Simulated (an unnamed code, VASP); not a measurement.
## Cross-check of GeCl2 between VASP and the unnamed code

One calculation is typed for both programs; each brings its own data sets. How far apart do they land? The cell is generated by rule, not measured, and may not be a known phase. The cell is taken from a series of runs on this material, whose earlier steps may have relaxed, scaled, displaced or heated it; both programs get it as it stands.

Program: the unnamed code. Level of theory: plane waves, with VASP 6.6.1 beside it; PBEsol. Results are calculated unless marked as measured.

The structure was built from a prototype and need not be the compound's stable phase.

## (1) The structure

The structure is trigonal, space group P-3m1 (No. 164). Conventional cell: a = 3.852 Å, b = 3.852 Å, c = 6.294 Å, α = 90.00°, β = 90.00°, γ = 120.00°. Nearest to Ge lie 6 Cl at 2.66 Å. Nearest to Cl lie 3 Ge at 2.66 Å. Farther neighbours and most contacts between anions are not listed.

## (2) the unnamed code: single point, PBEsol, pair 1

The unnamed code runs on its default PAW (the set named soft_2) files.

A single point takes one fixed geometry, so differences don't come from the geometry; what else differs is listed under the comparison.

input.yaml

```yaml
crystal:
  lattice:
    - [-3.8520090793, 0.0, 0.0]
    - [0.0, 0.0, -6.293730571]
    - [-1.9260045396, -10.0078131548, 0.0]
  atoms:
    - { symbol: Ge, position: [0.6666666667, 1.0, 0.6666666667] }
    - { symbol: Ge, position: [0.3333333333, 1.0, 0.3333333333] }
    - { symbol: Ge, position: [0.0, 1.0, 1.0] }
    - { symbol: Cl, position: [0.7777777778, 0.7668500786, 0.4444444444] }
    - { symbol: Cl, position: [0.4444444444, 0.7668500786, 0.1111111111] }
    - { symbol: Cl, position: [0.1111111111, 0.7668500786, 0.7777777778] }
    - { symbol: Cl, position: [0.2222222222, 0.2331499214, 0.5555555556] }
    - { symbol: Cl, position: [0.8888888889, 0.2331499214, 0.2222222222] }
    - { symbol: Cl, position: [0.5555555556, 0.2331499214, 0.8888888889] }
kpoints:
  mp_grid: { grid: [6, 4, 6] }
hamiltonian:
  xc: pbesol
scf:
  occupations: { method: gaussian, width: 0.02 }
output:
  forces: true
  stress: true
  eigenvalues: true
```

Command:

```console
dft run input.yaml --threads 4 --pin off --max-ram 7168MiB --backend cpu --events-out ev --progress --plain --runs-dir out
```

Numbers of over 12 decimals in the logs are rounded to 6 here.

The log of the run:

```text
Engine: dft, aarch64-unknown-linux-gnu
Pseudopotentials: kind: paw
Pseudopotential: Ge, paw, valence charge 14, recommended cutoff 420 eV (normal), Ge.paw
Pseudopotential: Cl, paw, valence charge 7, recommended cutoff 420 eV (normal), Cl.paw
Functional definition: PBEsol
  exchange = pbesol_x
  correlation = pbesol_c
Crystal: 9 atoms, lattice volume = 242.624 Å³
Basis set: ecut = 420 eV, 4723 PW (Γ), exchange–correlation on 54×90×144 points (8 copies of the dense FFT grid, shifted against one another)
Bands: 51, of which v1, the nominal top of the filled ones, is band 42 counted from 1 (41 counted from 0)
Symmetry: 12 space group operations
Space group: P-3m1 (ITA 164), of the structure as read, at distance tolerance 6.2e-5 Å
k-points: 47 of 144
Non-local potential: Ge, projectors of the file, l = 0: 2, l = 1: 2, l = 2: 3, l = 3: 1
Non-local potential: Cl, projectors of the file, l = 0: 2, l = 1: 2, l = 2: 2
PAW form: soft (Blöchl's): semilocal exchange-correlation on the pseudo side does not see the compensation charge
PAW frozen core: Ge, regenerated for the run's functional, and the local potential with it (the file was generated under x = pbe(κ = 0.804, μ = 0.219515), c = pbe(β = 0.066725))
PAW frozen core: Cl, regenerated for the run's functional, and the local potential with it (the file was generated under x = pbe(κ = 0.804, μ = 0.219515), c = pbe(β = 0.066725))
PAW one-centre angular grid: Ge, 590 points (default); XC on 64 Gauss nodes
PAW one-centre angular grid: Cl, 110 points (default); XC on 64 Gauss nodes
Initial density: superposition of atomic densities (neutral atoms: chi_scale 0, normalization atom), corrected by the library's trained network
Initial wavefunctions: pseudopotential atomic-orbital guess
Functional: x = pbesol(κ = 0.804, μ = 0.123457), c = pbesol(β = 0.046)
SCF iter   1: F=—  HF=-19132.118076 eV  |F-HF|=—  |Δ(HF+E_count)|=         —  Δρ=3.46e-3  dr2=4.90e-2  ethr=1.77e-3  ⟨swp⟩=8.5  Hψ=9105  notcnv=0  defer=1
preconditioner: auto → Resta (q_TF=auto, 2.286 Å⁻¹)  ε∞=4.2  [insulator: Δε(μ)=2.298 eV  Ē_g=9.733 eV  σ=0.020 eV  W_gap=1.00  n_scr=54 (ndim 8)  ℏωp=17.5 eV  f_vac=0.151  D(μ)=0.00/eV (n_scr^D=0)  ε∞_Penn≈4.2]
SCF iter   2: F=—  HF=-19132.106829 eV  |F-HF|=—  |Δ(HF+E_count)|=   1.12e-2  Δρ=1.16e-3  dr2=4.20e-3  ethr=5.84e-5  ⟨swp⟩=3.1  Hψ=4106  notcnv=0  defer=134
SCF iter   3: F=—  HF=-19132.106923 eV  |F-HF|=—  |Δ(HF+E_count)|=   9.34e-5  Δρ=3.90e-4  dr2=3.37e-4  ethr=5.00e-6  ⟨swp⟩=2.0  Hψ=3103  notcnv=0  defer=87
automatic band count: iteration 3 solves 50 bands in place of 51: the levels show a gap, and the empty bands left out lie too high to hold charge; the band table lists the bands solved (type scf.n_extra_bands for more)
SCF iter   4: F=—  HF=-19132.107280 eV  |F-HF|=—  |Δ(HF+E_count)|=   3.57e-4  Δρ=9.71e-5  dr2=2.59e-5  ethr=4.01e-7  ⟨swp⟩=2.0  Hψ=4237  notcnv=0  defer=87
SCF iter   5: F=—  HF=-19132.107206 eV  |F-HF|=—  |Δ(HF+E_count)|=   7.45e-5  Δρ=4.12e-5  dr2=6.88e-6  ethr=3.09e-8  ⟨swp⟩=2.0  Hψ=4237  notcnv=0  defer=87
SCF iter   6: F=—  HF=-19132.107221 eV  |F-HF|=—  |Δ(HF+E_count)|=   1.56e-5  Δρ=9.40e-6  dr2=3.95e-7  ethr=8.19e-9  ⟨swp⟩=2.0  Hψ=3418  notcnv=0  defer=87
SCF iter   7: F=-19132.107222 eV  HF=-19132.107222 eV  |F-HF|=6.23e-8  |Δ(HF+E_count)|=   1.23e-6  Δρ=2.56e-6  dr2=3.41e-8  ethr=1.19e-10  ⟨swp⟩=8.3  Hψ=9307  notcnv=0
SCF 1 converged in 7 iterations: F = -19132.107222 eV  dr2 = 3.41e-8
  greatest PAW one-centre occupation: 0.999 electrons in one spin orbital (limit 2), on the Ge atom at site 2 (counted from 0), in its partial waves of l = 2
SCF converged after 7 iterations
Free energy (F): -19132.107222 eV
Harris-Foulkes:  -19132.107222 eV  (|F-HF|=6.23e-8)
Internal energy: -19132.107222 eV  (E = F + TS)
E sigma→0 (E₀):  -19132.107222 eV
Fermi energy:    3.943196 eV
--- Per-component energies (eV) ---
  E_band       = -784.965684
  E_kinetic    = 1285.739716
  E_local      = -10902.832293  (includes V_loc(G=0)·N_el)
  E_nonlocal   = 1412.687085
  E_hartree    = 4605.727552
  E_xc         = -856.482632
  E_vxc        = -915.621448  (∫ρ·V_xc dr)
  E_paw        = -9762.272980  (= ΣΔE_a)
  E_vpaw       = -876.385028  (= ΣTr[D̂ρ^β])
  E_aug_tail   = 0.001539  (compensation charges beyond the density's cutoff)
  E_ewald      = -4917.899611
  E_core_change = 3.224401  (= ΣΔE_core)
  E_smearing   = -0.000000  (= −TS)
  E_closure    = -0.000000  (closes the sum)
  Σ components = -19132.107222   (vs F -19132.107222, Δ=0.00e0)
--- Forces (eV/Å), atoms counted from 1 ---
  atom   1  Ge    -0.00000000     0.00000000    -0.00000000
  atom   2  Ge     0.00000000     0.00000000     0.00000000
  atom   3  Ge     0.00000000     0.00000000     0.00000000
  atom   4  Cl     0.00000000    -0.00012862     0.00091298
  atom   5  Cl     0.00000000    -0.00012862     0.00091298
  atom   6  Cl     0.00000000    -0.00012862     0.00091298
  atom   7  Cl    -0.00000000     0.00012862    -0.00091298
  atom   8  Cl    -0.00000000     0.00012862    -0.00091298
  atom   9  Cl    -0.00000000     0.00012862    -0.00091298
  max |Σ_I F_I| component: 5.78e-19 eV/Å
--- Stress (GPa, compression-positive) ---
        0.006589       0.000000       0.000000
        0.000000       0.002819      -0.000598
        0.000000      -0.000598      -0.000389
  P = ⅓ Tr σ = 0.0030 GPa (0.030 kbar)
--- Band table (eV; the first three rows and the last of 47) ---
  k-point 0: bands = [... 38 lower, 1.1011, 1.7131, 2.3881, 2.3881, 5.2539, 6.0569, 6.0569, 6.7127, ... 4 higher]
  k-point 1: bands = [... 38 lower, 1.0981, 1.8875, 2.2664, 2.4981, 5.3604, 5.9922, 6.1067, 6.6421, ... 4 higher]
  k-point 2: bands = [... 38 lower, 1.0866, 2.1787, 2.1927, 2.5310, 5.6223, 5.9377, 6.1322, 6.5121, ... 4 higher]
  k-point 46: bands = [... 38 lower, 0.8965, 2.1167, 2.3014, 2.6378, 6.3641, 6.5251, 6.8493, 7.1566, ... 4 higher]
```

Elapsed: 7.9 s, on 4 threads of Arm Neoverse V1, shared host; peak memory 0.84 GiB.

The column dr2 measures how far the density is from self-consistency, as an energy; F and HF (Harris–Foulkes) agree once it is small.

The run ends at a pressure of 0.00 GPa, with forces up to 9.2e-4 eV/Å.

## (3) VASP: single point, PBEsol, pair 1

The same cell, functional, mesh and smearing now go to VASP, with its own data sets.

Lines of VASP's logs that name or quote its potential files are left out.

INCAR

```
SYSTEM = GeCl2
PREC = Accurate
ENCUT = 500
EDIFF = 1E-06
NELM = 120
ISMEAR = 0
SIGMA = 0.02
LREAL = .FALSE.
ALGO = Normal
GGA = PS
NBANDS = 52
LORBIT = 11
LWAVE = .FALSE.
LCHARG = .FALSE.
ISIF = 2
LASPH = .TRUE.
GGA_COMPAT = .FALSE.
EFERMI = MIDGAP
KPAR = 2
```

POSCAR

```
GeCl2
1.0
   -3.8520090793      0.0000000000      0.0000000000
    0.0000000000      0.0000000000     -6.2937305710
   -1.9260045396    -10.0078131548      0.0000000000
Ge Cl
3 6
Direct
    0.6666666667      0.0000000000      0.6666666667
    0.3333333333      0.0000000000      0.3333333333
    1.0000000000      0.0000000000      0.0000000000
    0.7777777778      0.7668500786      0.4444444444
    0.4444444444      0.7668500786      0.1111111111
    0.1111111111      0.7668500786      0.7777777778
    0.2222222222      0.2331499214      0.5555555556
    0.8888888889      0.2331499214      0.2222222222
    0.5555555556      0.2331499214      0.8888888889
```

KPOINTS

```
Automatic mesh
0
Gamma
6 4 6
0 0 0
```

Potentials, in the order of the species: Ge_d and Cl (PBE family, release 64).

Command:

```console
mpirun -np 2 vasp_std
```

The log of the run:

```text
[banner, memory and clock lines left out]
running    2 mpi-ranks, on    1 nodes
 distrk:  each k-point on    1 cores,    2 groups
 distr:  one band on    1 cores,    1 groups

 POSCAR found type information on POSCAR GeCl
 POSCAR found :  2 types and       9 ions
|                                                                             |
|               ----> ADVICE to this user running VASP <----                  |
|                                                                             |
|     You enforced a specific xc type in the INCAR file but a different       |
|     [... a line on the potential file left out ...]
|     I HOPE YOU KNOW WHAT YOU ARE DOING!                                     |
|                                                                             |

 LDA part: xc-table for (Slater+PW92), standard interpolation
 POSCAR, INCAR and KPOINTS ok, starting setup
 FFT: planning ... GRIDC
 FFT: planning ... GRID_SOFT
 FFT: planning ... GRID
 WAVECAR not read
 entering main loop
       N       E                     dE             d eps       ncg     rms          rms(c)
DAV:   1     0.101896586421E+04    0.10190E+04   -0.36883E+04  6532   0.273E+03
DAV:   2     0.179048036542E+03   -0.83992E+03   -0.80428E+03  5232   0.856E+02
DAV:   3    -0.175314052452E+02   -0.19658E+03   -0.19131E+03  5792   0.216E+02
DAV:   4    -0.337703886386E+02   -0.16239E+02   -0.16017E+02  5656   0.749E+01
DAV:   5    -0.343738601825E+02   -0.60347E+00   -0.60086E+00  5852   0.141E+01    0.103E+01
DAV:   6    -0.335321304353E+02    0.84173E+00   -0.15672E+00  6712   0.786E+00    0.660E+00
DAV:   7    -0.335350467232E+02   -0.29163E-02   -0.52346E-01  5896   0.287E+00    0.204E+00
DAV:   8    -0.335339443990E+02    0.11023E-02   -0.67577E-02  6264   0.175E+00    0.329E-01
DAV:   9    -0.335342826915E+02   -0.33829E-03   -0.63945E-03  5980   0.541E-01    0.120E-01
DAV:  10    -0.335345415794E+02   -0.25889E-03   -0.75683E-04  6352   0.125E-01    0.635E-02
DAV:  11    -0.335346513337E+02   -0.10975E-03   -0.74994E-05  5740   0.419E-02    0.142E-02
DAV:  12    -0.335346605180E+02   -0.91842E-05   -0.11126E-05  5504   0.145E-02    0.698E-03
DAV:  13    -0.335346615648E+02   -0.10468E-05   -0.18108E-06  4108   0.813E-03    0.257E-03
DAV:  14    -0.335346616353E+02   -0.70535E-07   -0.80178E-07  3000   0.448E-03
   1 F= -.33534662E+02 E0= -.33534662E+02  d E =0.000000E+00
```

OUTCAR, selected parts (step 3):

```text
ion  position               nearest neighbor table
   1  0.667  0.000  0.667-   9 2.66   6 2.66   7 2.66   7 2.66   6 2.66   4 2.66
   2  0.333  0.000  0.333-   5 2.66   8 2.66   4 2.66   4 2.66   8 2.66   7 2.66
   3  0.000  0.000  0.000-   6 2.66   8 2.66   5 2.66   9 2.66   9 2.66   5 2.66
   4  0.778  0.767  0.444-   2 2.66   2 2.66   1 2.66
   5  0.444  0.767  0.111-   2 2.66   3 2.66   3 2.66
   6  0.111  0.767  0.778-   3 2.66   1 2.66   1 2.66
   7  0.222  0.233  0.556-   1 2.66   1 2.66   2 2.66
   8  0.889  0.233  0.222-   3 2.66   2 2.66   2 2.66
   9  0.556  0.233  0.889-   1 2.66   3 2.66   3 2.66

  LATTYP: Found a base centered orthorhombic cell.
 ALAT       =     3.8520090793
 B/A-ratio  =     5.1961524227
 C/A-ratio  =     1.6338825900

 Subroutine GETGRP returns: Found  4 space group operations
 (whereof  4 operations were pure point group operations)

The static configuration has the point symmetry C_2h.

 Found     47 irreducible k-points:

   k-points           NKPTS =     47   k-points in BZ     NKDIM =     47   number of bands    NBANDS=     52

   dimension x,y,z NGX =    28 NGY =   48 NGZ =   80
   dimension x,y,z NGXF=    56 NGYF=   96 NGZF=  160

   ENCUT  =  500.0 eV  36.75 Ry    6.06 a.u.   7.02 11.47 18.58*2*pi/ulx,y,z

   NELECT =      84.0000    total number of electrons

 k-points in reciprocal lattice and weights: Automatic mesh
   0.00000000  0.00000000  0.00000000       0.007
   0.16666667  0.00000000  0.00000000       0.028
   0.33333333  0.00000000  0.00000000       0.028
   0.50000000  0.00000000  0.00000000       0.014
   0.00000000  0.25000000  0.00000000       0.014
   0.16666667  0.25000000  0.00000000       0.028
  -0.16666667  0.25000000  0.00000000       0.028
   0.33333333  0.25000000  0.00000000       0.028
  -0.33333333  0.25000000 -0.00000000       0.028
[...]
0.00000000  0.25000000  0.50000000       0.014
   0.00000000  0.50000000  0.50000000       0.007

 average (electrostatic) potential at core
       1 -77.3044       2 -77.3044       3 -77.3045       4 -93.8547       5 -93.8547
       6 -93.8547       7 -93.8547       8 -93.8547       9 -93.8547

 E-fermi :   2.1932

 k-point     1 :       0.0000    0.0000    0.0000
  band No.  band energies     occupation
    ...
     38      -0.8569      2.00000
     39      -0.6547      2.00000
     40      -0.0344      2.00000
     41       0.6378      2.00000
     42       0.6378      2.00000
     43       3.5075      0.00000
     44       4.3134      0.00000
     45       4.3134      0.00000
     46       4.9729      0.00000
     47       4.9729      0.00000
    ...

 k-point     2 :       0.1667    0.0000    0.0000
  band No.  band energies     occupation
    ...
     38      -0.7829      2.00000
     39      -0.6711      2.00000
     40       0.6156      2.00000
     41       0.7766      2.00000
     42       0.8367      2.00000
     43       4.0857      0.00000
     44       4.6969      0.00000
     45       4.9212      0.00000
     46       4.9805      0.00000
     47       5.1965      0.00000
    ...

 k-point     3 :       0.3333    0.0000    0.0000
  band No.  band energies     occupation
    ...
     38      -0.8940      2.00000
     39      -0.7421      2.00000
     40       0.6516      2.00000
     41       0.7620      2.00000
     42       0.8235      2.00000
     43       4.5713      0.00000
     44       4.6844      0.00000
     45       5.1952      0.00000
     46       5.3702      0.00000
     47       5.5959      0.00000
    ...

  Total       -0.0845435     -0.0902951     -0.0882380      0.0000000     -0.0008518      0.0000000
  in kB       -0.5582852     -0.5962662     -0.5826821      0.0000000     -0.0056251      0.0000000
  external PRESSURE =      -0.5790778 kB  Pullay stress =       0.0000000 kB

  energy-cutoff  :      500.00
  volume of cell :      242.62
      direct lattice vectors                 reciprocal lattice vectors
    -3.852009079  0.000000000  0.000000000    -0.259604788  0.049960965  0.000000000
     0.000000000  0.000000000 -6.293730571     0.000000000  0.000000000 -0.158888276
    -1.926004540-10.007813155  0.000000000     0.000000000 -0.099921929  0.000000000

 POSITION                                       TOTAL-FORCE (eV/Angst)
 -----------------------------------------------------------------------------------
     -3.85201     -6.67188      0.00000         0.000000      0.000000      0.000000
     -1.92600     -3.33594      0.00000        -0.000000      0.000000     -0.000000
      0.00000      0.00000      0.00000        -0.000000      0.000000      0.000000
     -3.85201     -4.44792     -4.82635         0.000000     -0.000136      0.006978
     -1.92600     -1.11198     -4.82635         0.000000     -0.000136      0.006978
     -1.92600     -7.78385     -4.82635         0.000000     -0.000136      0.006978
     -1.92600     -5.55990     -1.46738        -0.000000      0.000136     -0.006978
     -3.85201     -2.22396     -1.46738        -0.000000      0.000136     -0.006978
     -3.85201     -8.89583     -1.46738        -0.000000      0.000136     -0.006978
 -----------------------------------------------------------------------------------
    total drift:                                0.000000     -0.000000      0.000000

  FREE ENERGIE OF THE ION-ELECTRON SYSTEM (eV)
  ---------------------------------------------------
  free  energy   TOTEN  =       -33.5346616353 eV

  energy  without entropy=      -33.5346616353  energy(sigma->0) =      -33.53466164

 total charge
# of ion       s       p       d       tot
------------------------------------------
    1        1.440   0.532  10.032  12.005
    2        1.440   0.532  10.032  12.005
    3        1.440   0.532  10.032  12.005
    4        1.599   3.452   0.000   5.051
    5        1.599   3.452   0.000   5.051
    6        1.599   3.452   0.000   5.051
    7        1.599   3.452   0.000   5.051
    8        1.599   3.452   0.000   5.051
    9        1.599   3.452   0.000   5.051
--------------------------------------------------
tot         13.914  22.309  30.097  66.320

[... 3 further parts left out ...]
```

The run ends at a pressure of -0.06 GPa, with forces up to 0.0070 eV/Å.

## (4) Side by side

Known differences besides the potentials themselves: the cutoff is 420 eV in the unnamed code and 500 eV in VASP; the unnamed code makes its cores anew for this functional, VASP keeps those of its PBE data sets. Total energies have different zeros and are not compared.

Both answers:

```csv
quantity,unnamed code,VASP,difference
pressure (GPa),0.00,-0.06,+0.06
gap on the k mesh (eV),2.352,2.354,-0.002
```

The largest component of a force difference here is 6 meV/Å. A gap on the mesh is an upper bound, since the band edges may lie between its points.

(Part 1 of 2 ends here.)

[Lines on the potential files, build, host, timing and source positions are cut from VASP's logs without a mark.]

[Logs are printed without paths, hosts, clocks, repeated set-up lines and the standing remarks that a program may print on its own settings, such as how far it seeks lower states.]

[Hosts, paths, dates, database ids (printed as entryN), source tags and the programs' standing remarks are cut or masked in the printed files.]

[VASP runs that did not converge can be left out without a line of their own.]
